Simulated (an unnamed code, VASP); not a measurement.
# InS in two plane-wave programs, part 2 of 2

One calculation is typed for both programs; each brings its own data sets. How far apart do they land? The cell is taken from a series of runs on this material, whose earlier steps may have relaxed, scaled, displaced or heated it; both programs get it as it stands.

VASP 6.6.1 and the unnamed code.

So far: The structure; VASP: zone-centre phonons, PBEsol.

### Step 2. VASP: zone-centre phonons, PBEsol (continued)

Level of this step: PBEsol; plane waves and PAW (In_d, S) (VASP).

Numbers of over 12 decimals in the logs are rounded to 6 here.

From OUTCAR (step 2):

```text
ion  position               nearest neighbor table
   1  0.331  0.662  0.368-   3 2.52   3 2.54   3 2.54   2 2.78
   2  0.331  0.662  0.285-   4 2.52   4 2.54   4 2.54   1 2.78
   3  0.669  0.338  0.402-   1 2.52   1 2.54   1 2.54
   4  0.669  0.338  0.251-   2 2.52   2 2.54   2 2.54

  LATTYP: Found a base centered orthorhombic cell.
 ALAT       =     3.9979692178
 B/A-ratio  =     1.6654334688
 C/A-ratio  =     8.4292795077

 Subroutine GETGRP returns: Found  4 space group operations
 (whereof  2 operations were pure point group operations)

The static configuration has the point symmetry C_1h.
 The point group associated with its full space group is C_2v.

 Found     25 irreducible k-points:

   k-points           NKPTS =     25   k-points in BZ     NKDIM =     25   number of bands    NBANDS=     25

   dimension x,y,z NGX =    30 NGY =   28 NGZ =  250
   dimension x,y,z NGXF=    60 NGYF=   56 NGZF=  500

   ENCUT  =  500.0 eV  36.75 Ry    6.06 a.u.   7.29  7.08 61.44*2*pi/ulx,y,z

   NELECT =      38.0000    total number of electrons

 k-points in reciprocal lattice and weights: Automatic mesh
   0.00000000  0.00000000  0.00000000       0.012
   0.11111111  0.00000000  0.00000000       0.049
   0.22222222  0.00000000  0.00000000       0.049
   0.33333333  0.00000000  0.00000000       0.049
   0.44444444  0.00000000  0.00000000       0.049
   0.00000000  0.11111111  0.00000000       0.025
   0.11111111  0.11111111  0.00000000       0.049
   0.22222222  0.11111111  0.00000000       0.049
   0.33333333  0.11111111  0.00000000       0.049
[...]
0.00000000  0.44444444  0.00000000       0.025
   0.11111111  0.44444444  0.00000000       0.025

 average (electrostatic) potential at core
       1-104.0694       2-104.0694       3 -94.5524       4 -94.5524

  Total       -1.8900261     -0.6162153     -0.0235206      0.0000000      0.0000000      0.0000000
  in kB       -6.7510650     -2.2010857     -0.0840144      0.0000000      0.0000000      0.0000000
  external PRESSURE =      -3.0120550 kB  Pullay stress =       0.0000000 kB

  energy-cutoff  :      500.00
  volume of cell :      448.55
      direct lattice vectors                 reciprocal lattice vectors
     3.997969218  0.000000000  0.000000000     0.250126988  0.150187319  0.000000000
    -1.998984609  3.329175871  0.000000000     0.000000000  0.300374639  0.000000000
     0.000000000  0.000000000 33.700000000     0.000000000  0.000000000  0.029673591

 POSITION                                       TOTAL-FORCE (eV/Angst)
 -----------------------------------------------------------------------------------
     -0.00000      2.20373     12.39092         0.000000      0.000302     -0.010968
     -0.00000      2.20373      9.60908         0.000000      0.000302      0.010968
      1.99898      1.12545     13.53286        -0.000000     -0.000302      0.008958
      1.99898      1.12545      8.46714        -0.000000     -0.000302     -0.008958
 -----------------------------------------------------------------------------------
    total drift:                               -0.000062     -0.001445     -0.000199

 Eigenvectors and eigenvalues of the dynamical matrix
 ----------------------------------------------------

   1 f  =    8.330572 THz    52.342531 2PiTHz  277.877988 cm-1    34.452464 meV
             X         Y         Z           dx          dy          dz
     -0.000000  2.203729 12.390918    -0.000000    0.050779    0.411556
     -0.000000  2.203729  9.609082     0.000000    0.050779   -0.411556
      1.998985  1.125447 13.532863     0.000000   -0.095292   -0.564767
      1.998985  1.125447  8.467137     0.000000   -0.095292    0.564767

   2 f  =    8.056535 THz    50.620700 2PiTHz  268.737068 cm-1    33.319135 meV
             X         Y         Z           dx          dy          dz
     -0.000000  2.203729 12.390918    -0.000000    0.059223    0.323933
     -0.000000  2.203729  9.609082    -0.000000   -0.059223    0.323933
      1.998985  1.125447 13.532863     0.000000   -0.122841   -0.613572
      1.998985  1.125447  8.467137     0.000000    0.122841   -0.613572

   3 f  =    7.337541 THz    46.103129 2PiTHz  244.754018 cm-1    30.345617 meV
             X         Y         Z           dx          dy          dz
     -0.000000  2.203729 12.390918    -0.000000   -0.327136    0.066371
     -0.000000  2.203729  9.609082    -0.000000   -0.327136   -0.066371
      1.998985  1.125447 13.532863     0.000000    0.617504   -0.085238
      1.998985  1.125447  8.467137     0.000000    0.617504    0.085238

   4 f  =    7.267400 THz    45.662419 2PiTHz  242.414360 cm-1    30.055537 meV
             X         Y         Z           dx          dy          dz
     -0.000000  2.203729 12.390918     0.000000    0.304016   -0.063439
     -0.000000  2.203729  9.609082     0.000000   -0.304016   -0.063439
      1.998985  1.125447 13.532863    -0.000000   -0.623680    0.120717
      1.998985  1.125447  8.467137    -0.000000    0.623680    0.120717

   5 f  =    7.263915 THz    45.640525 2PiTHz  242.298127 cm-1    30.041126 meV
             X         Y         Z           dx          dy          dz
     -0.000000  2.203729 12.390918     0.330173   -0.000000    0.000000
     -0.000000  2.203729  9.609082     0.330173    0.000000    0.000000
      1.998985  1.125447 13.532863    -0.625288    0.000000   -0.000000
      1.998985  1.125447  8.467137    -0.625288   -0.000000   -0.000000

   6 f  =    7.198955 THz    45.232368 2PiTHz  240.131292 cm-1    29.772472 meV
             X         Y         Z           dx          dy          dz
     -0.000000  2.203729 12.390918    -0.304434    0.000000   -0.000000
     -0.000000  2.203729  9.609082     0.304434   -0.000000   -0.000000
      1.998985  1.125447 13.532863     0.638216   -0.000000    0.000000
      1.998985  1.125447  8.467137    -0.638216    0.000000    0.000000

   7 f  =    3.998032 THz    25.120373 2PiTHz  133.359978 cm-1    16.534523 meV
             X         Y         Z           dx          dy          dz
     -0.000000  2.203729 12.390918    -0.000000   -0.001716   -0.571153
     -0.000000  2.203729  9.609082     0.000000   -0.001716    0.571153
      1.998985  1.125447 13.532863     0.000000    0.002938   -0.416860
      1.998985  1.125447  8.467137    -0.000000    0.002938    0.416860

   8 f  =    1.286990 THz     8.086398 2PiTHz   42.929375 cm-1     5.322562 meV
             X         Y         Z           dx          dy          dz
     -0.000000  2.203729 12.390918     0.000000    0.635647    0.004578
     -0.000000  2.203729  9.609082    -0.000000   -0.635647    0.004578
      1.998985  1.125447 13.532863     0.000000    0.309724    0.001761
      1.998985  1.125447  8.467137    -0.000000   -0.309724    0.001761

   9 f  =    1.273691 THz     8.002839 2PiTHz   42.485774 cm-1     5.267562 meV
             X         Y         Z           dx          dy          dz
     -0.000000  2.203729 12.390918    -0.638216    0.000000   -0.000000
     -0.000000  2.203729  9.609082     0.638216   -0.000000   -0.000000
      1.998985  1.125447 13.532863    -0.304434    0.000000   -0.000000
      1.998985  1.125447  8.467137     0.304434   -0.000000   -0.000000

  10 f/i=    0.002433 THz     0.015288 2PiTHz    0.081164 cm-1     0.010063 meV
             X         Y         Z           dx          dy          dz
     -0.000000  2.203729 12.390918     0.625288    0.000000   -0.000000
     -0.000000  2.203729  9.609082     0.625288    0.000000   -0.000000
      1.998985  1.125447 13.532863     0.330173    0.000000   -0.000000
      1.998985  1.125447  8.467137     0.330173    0.000000   -0.000000

  11 f/i=    0.008654 THz     0.054377 2PiTHz    0.288681 cm-1     0.035792 meV
             X         Y         Z           dx          dy          dz
     -0.000000  2.203729 12.390918    -0.000000    0.624820   -0.000266
     -0.000000  2.203729  9.609082    -0.000000    0.624820    0.000266
      1.998985  1.125447 13.532863    -0.000000    0.331058    0.000126
      1.998985  1.125447  8.467137    -0.000000    0.331058   -0.000126

  12 f/i=    0.009957 THz     0.062563 2PiTHz    0.332139 cm-1     0.041180 meV
             X         Y         Z           dx          dy          dz
     -0.000000  2.203729 12.390918    -0.000000    0.004490   -0.625318
     -0.000000  2.203729  9.609082    -0.000000   -0.004490   -0.625318
      1.998985  1.125447 13.532863    -0.000000    0.001905   -0.330082
      1.998985  1.125447  8.467137    -0.000000   -0.001905   -0.330082

 ELASTIC MODULI CONTR FROM IONIC RELAXATION (kBar)
 Direction    XX          YY          ZZ          XY          YZ          ZX
 --------------------------------------------------------------------------------
 XX         -86.0719    -37.3883    -61.7790     -0.0000      0.0000     -0.0000
 YY         -37.3883    -90.7403    -59.9886     -0.0000      0.0000      0.0000
 ZZ         -61.7790    -59.9886   -215.0765      0.0000      0.0000      0.0000
 XY          -0.0000     -0.0000      0.0000    -17.7483     -0.0000      0.0000
 YZ          -0.0000      0.0000      0.0000     -0.0000    -70.3175      0.0000
 ZX          -0.0000      0.0000      0.0000     -0.0000      0.0000    -84.1350
 --------------------------------------------------------------------------------
```

### Step 3. The unnamed code: zone-centre phonons, PBEsol

The unnamed code runs on its PAW soft_1 files.

The same cell, functional and mesh now go to the unnamed code, which takes its cutoff from its data sets.

input.yaml reads:

```yaml
crystal:
  lattice:
    - [3.9979692178, 0.0, 0.0]
    - [-1.9989846089, 3.3291758713, 0.0]
    - [0.0, 0.0, 33.7]
  atoms:
    - { symbol: In, position: [0.3309721124, 0.6619442248, 0.3676830263] }
    - { symbol: In, position: [0.3309721124, 0.6619442248, 0.2851359648] }
    - { symbol: S, position: [0.6690278876, 0.3380557752, 0.4015686213] }
    - { symbol: S, position: [0.6690278876, 0.3380557752, 0.2512503698] }
  periodic: [true, true, false]
kpoints:
  mp_grid: { grid: [9, 9, 1] }
hamiltonian:
  xc: pbesol
  pseudopotentials: { kind: paw, paw: { folder: soft_1 }, xc_functional: pbe }
scf:
  occupations: { method: fixed }
output:
  eigenvalues: true
phonons:
  method: dfpt
```

Started as:

```bash
> dft run input.yaml --threads 4 --pin off --max-ram 16384MiB --backend cpu --events-out ev --progress --plain --runs-dir out
```

Output:

```text
Warning: crystal.symmetry: narrowed to the stabiliser of the run's FFT grids — unitary ops 4 → 2. A phonons.method: dfpt run fills in the rows of the dynamical matrix that it does not solve by its symmetry operations, which is exact only for operations that map its FFT grids onto themselves: filled in by any other, the frequencies could depend on the order in which like atoms are typed, or, by more than the grids' own error, on where the crystal sits among the grids' points. Excluded: 2 operations. The run can therefore solve more perturbations, solve them on more k-points, or both, and cost more. [rest of the remark cut]
Engine: dft, aarch64-unknown-linux-gnu
Pseudopotentials: kind: paw
Pseudopotential: In, paw, valence charge 13, recommended cutoff 420 eV (normal), soft_1/In.paw
Pseudopotential: S, paw, valence charge 6, recommended cutoff 420 eV (normal), soft_1/S.paw
Functional definition: PBEsol
  exchange = pbesol_x
  correlation = pbesol_c
Crystal: 4 atoms, lattice volume = 448.545 Å³
Basis set: ecut = 420 eV, 8829 PW (Γ), exchange–correlation on 54×54×480 points (8 copies of the dense FFT grid, shifted against one another)
Bands: 23, of which v1, the nominal top of the filled ones, is band 19 counted from 1 (18 counted from 0)
Symmetry: 4 space group operations
k-points: 25 of 81 (irreducible under 2 space group operations, time reversal used)
Non-local potential: In, projectors of the file, l = 0: 2, l = 1: 2, l = 2: 2, l = 3: 1
Non-local potential: S, projectors of the file, l = 0: 2, l = 1: 2, l = 2: 1
PAW form: soft (Blöchl's): semilocal exchange-correlation on the pseudo side does not see the compensation charge
PAW frozen core: In, regenerated for the run's functional, and the local potential with it (the file was generated under x = pbe(κ = 0.804, μ = 0.219515), c = pbe(β = 0.066725))
PAW frozen core: S, regenerated for the run's functional, and the local potential with it (the file was generated under x = pbe(κ = 0.804, μ = 0.219515), c = pbe(β = 0.066725))
PAW one-centre angular grid: In, 590 points (default); XC on 64 Gauss nodes
PAW one-centre angular grid: S, 110 points (default); XC on 64 Gauss nodes
Initial density: superposition of atomic densities (neutral atoms: chi_scale 0, normalization atom)
Initial wavefunctions: pseudopotential atomic-orbital guess
Functional: x = pbesol(κ = 0.804, μ = 0.123457), c = pbesol(β = 0.046)
SCF iter   1: F=—  HF=-12823.520622 eV  |F-HF|=—  |Δ(HF+E_count)|=         —  Δρ=1.76e-2  dr2=2.75e0  ethr=3.10e-3  ⟨swp⟩=7.5  Hψ=3365  notcnv=0  defer=48
preconditioner: auto → Resta (q_TF=auto, 1.808 Å⁻¹)  ε∞=1.7  [insulator: Δε(μ)=1.757 eV  Ē_g=12.977 eV  n_scr=18 (ndim 8)  ℏωp=10.8 eV  f_vac=0.733  ε∞_Penn≈1.7  vacuum switching on, ρ_ref=1.2e-2 e/Å³]
SCF iter   2: F=—  HF=-12822.881461 eV  |F-HF|=—  |Δ(HF+E_count)|=   6.39e-1  Δρ=9.03e-3  dr2=6.94e-1  ethr=3.10e-3  ⟨swp⟩=5.0  Hψ=1694  notcnv=0  defer=49
SCF iter   3: F=—  HF=-12822.779859 eV  |F-HF|=—  |Δ(HF+E_count)|=   1.02e-1  Δρ=4.56e-3  dr2=1.11e-1  ethr=1.83e-3  ⟨swp⟩=4.5  Hψ=1283  notcnv=0  defer=50
SCF iter   4: F=—  HF=-12822.767293 eV  |F-HF|=—  |Δ(HF+E_count)|=   1.26e-2  Δρ=1.86e-3  dr2=1.49e-2  ethr=2.91e-4  ⟨swp⟩=3.5  Hψ=1265  notcnv=0  defer=50
SCF iter   5: F=—  HF=-12822.766103 eV  |F-HF|=—  |Δ(HF+E_count)|=   1.19e-3  Δρ=3.43e-4  dr2=6.91e-4  ethr=3.91e-5  ⟨swp⟩=3.0  Hψ=1075  notcnv=0  defer=50
SCF iter   6: F=—  HF=-12822.766152 eV  |F-HF|=—  |Δ(HF+E_count)|=   4.91e-5  Δρ=6.61e-5  dr2=1.84e-5  ethr=1.82e-6  ⟨swp⟩=3.0  Hψ=1477  notcnv=0  defer=50
SCF iter   7: F=—  HF=-12822.766160 eV  |F-HF|=—  |Δ(HF+E_count)|=   8.08e-6  Δρ=1.96e-5  dr2=4.44e-6  ethr=4.84e-8  ⟨swp⟩=3.4  Hψ=1232  notcnv=0  defer=50
SCF iter   8: F=—  HF=-12822.766161 eV  |F-HF|=—  |Δ(HF+E_count)|=   7.09e-7  Δρ=5.93e-6  dr2=3.36e-7  ethr=1.17e-8  ⟨swp⟩=3.2  Hψ=1102  notcnv=0  defer=47
SCF iter   9: F=—  HF=-12822.766197 eV  |F-HF|=—  |Δ(HF+E_count)|=   3.63e-5  Δρ=8.85e-7  dr2=6.28e-9  ethr=8.84e-10  ⟨swp⟩=3.0  Hψ=1354  notcnv=0  defer=48
SCF iter  10: F=-12822.766197 eV  HF=-12822.766197 eV  |F-HF|=9.09e-11  |Δ(HF+E_count)|=   1.19e-9  Δρ=1.14e-7  dr2=4.04e-11  ethr=1.00e-12  ⟨swp⟩=21.6  Hψ=7765  notcnv=0
SCF 1 converged in 10 iterations: F = -12822.766197 eV  dr2 = 4.04e-11
  greatest PAW one-centre occupation: 0.982 electrons in one spin orbital (limit 2), on the In atom at site 1 (counted from 0), in its partial waves of l = 2
DFPT response loops at Γ: preconditioner auto → none (the input reference at scf.mixing.eps_inf says where Resta's filter doesn't serve); β = 0.50; Broyden in place of MSR1
SCF converged after 10 iterations
Free energy (F): -12822.766197 eV
Harris-Foulkes:  -12822.766197 eV  (|F-HF|=9.09e-11)
Internal energy: -12822.766197 eV  (E = F + TS)
E sigma→0 (E₀):  -12822.766197 eV
Fermi energy:    -6.273103 eV
--- Per-component energies (eV) ---
  E_band       = -595.482118
  E_kinetic    = 646.335775
  E_local      = -63939.055135  (includes V_loc(G=0)·N_el)
  E_nonlocal   = 726.709108
  E_hartree    = 31443.578171
  E_xc         = -457.468587
  E_vxc        = -341.879592  (∫ρ·V_xc dr)
  E_paw        = -9461.190175  (= ΣΔE_a)
  E_vpaw       = -574.748672  (= ΣTr[D̂ρ^β])
  E_aug_tail   = 0.000268  (compensation charges beyond the density's cutoff)
  E_ewald      = 28217.728672
  E_core_change = 0.595706  (= ΣΔE_core)
  E_smearing   = -0.000000  (= −TS)
  E_closure    = -0.000000  (closes the sum)
  Σ components = -12822.766197   (vs F -12822.766197, Δ=0.00e0)
--- Band table (eV; the first three rows and the last of 25) ---
  k-point 0: bands = [... 15 lower, -7.2587, -7.1351, -7.0676, -6.3729, -4.7513, -3.3930, -1.1464, -0.8719]
  k-point 1: bands = [... 15 lower, -7.6107, -7.4871, -7.3942, -6.2897, -4.2207, -2.9232, -1.5048, -1.0168]
  k-point 2: bands = [... 15 lower, -8.1279, -7.8378, -7.7076, -6.2830, -3.6309, -3.1619, -1.4111, -1.1205]
  k-point 24: bands = [... 15 lower, -8.7955, -8.6276, -7.9529, -6.7114, -3.0825, -2.9122, -1.8761, -0.7509]
--- Phonons (Γ-DFPT): 12 representative perturbations + reference, on 25 of 81 k-points (Σ response iterations 45) ---
  ASR residual: 2.495e-5 → 0.000e0 eV/Å²; symmetrization residual: 1.354e-5 eV/Å²
  The last average, over the group as it would stand without the narrowing to the FFT grids, took up to 6.680e-6 eV/Å² of the zone centre's force constants
  ASR residual per site (eV/Å²): 2.46e-5 2.50e-5 1.70e-5 8.26e-6
  Γ frequencies (cm⁻¹): 0.00 0.00 0.00 41.65 42.77 133.54 241.15 243.35 243.46 245.69 268.85 277.20
  non-analytic LO–TO correction: not included (Born effective charges unavailable; polar crystals: no LO–TO splitting at Γ)
```

Wall time 1.7 min (4 threads of Arm Neoverse V1, shared host); peak memory 1.5 GiB.

### Step 4. Differences

Known differences besides the potentials themselves: fixed occupations in the unnamed code, narrow Gaussian smearing in VASP; the unnamed code cuts the interaction across the vacuum, VASP repeats the sheet without a dipole correction; the cutoff is 420 eV in the unnamed code and 500 eV in VASP; the unnamed code makes its cores anew for this functional, VASP keeps those of its PBE data sets. Total energies have different zeros and are not compared.

Both answers:

```csv
quantity,unnamed code,VASP,difference
optical mode 1 (cm⁻¹),41.6,42.5,-0.8
optical mode 2 (cm⁻¹),42.8,42.9,-0.2
optical mode 3 (cm⁻¹),133.5,133.4,+0.13 %
optical mode 4 (cm⁻¹),241.2,240.1,+0.42 %
optical mode 5 to 6 (cm⁻¹),243.3,242.3,+0.43 %
optical mode 7 (cm⁻¹),245.7,244.8,+0.38 %
optical mode 8 (cm⁻¹),268.9,268.7,+0.04 %
optical mode 9 (cm⁻¹),277.2,277.9,-0.24 %
```

Modes are paired by rising frequency, not by their patterns, so a pair may set unlike modes beside each other; they are those without the splitting of longitudinal modes. Where the cell holds vacuum, a pressure given here is an average over it and none of the material.

### Step 5. Outcome

```json
{"r.m.s. difference of the optical zone-centre modes, each program's sorted by frequency (zone-centre phonons, PBEsol)": "0.77 cm⁻¹"}
```

What this shows: The r.m.s. difference of the optical zone-centre modes, each program's sorted by frequency is 0.77 cm⁻¹ (zone-centre phonons, PBEsol). Such differences can come from data sets, numerical settings and the points named under the comparisons, not from the functional's error against experiment.

[Lines on the potential files, build, host, timing and source positions are cut from VASP's logs without a mark.]

[Logs are printed without paths, hosts, clocks, repeated set-up lines and the standing remarks that a program may print on its own settings, such as how far it seeks lower states.]

[Hosts, paths, dates, database ids (printed as entryN), source tags and the programs' standing remarks are cut or masked in the printed files.]

[VASP runs that did not converge can be left out without a line of their own.]
